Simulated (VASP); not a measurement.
These are LDA (Ceperley-Alder, Perdew-Zunger), VASP's LDA PAW potentials (set 64) (plane waves; VASP) values and carry that method's errors. Each cell was relaxed at this level.

Which of these has an unstable (imaginary) mode at Γ?
(A) SrO, Fm-3m (225)
(B) Nb3Si, Pm-3m (221)
(C) BaSrO2, P4/mmm (123)
(D) CuCl, F-43m (216)

C, BaSrO2, P4/mmm (123). Its optical Γ-point modes are 100i, 22 (×2), 104 (×2), 170, 238 (×2), 300 cm⁻¹.
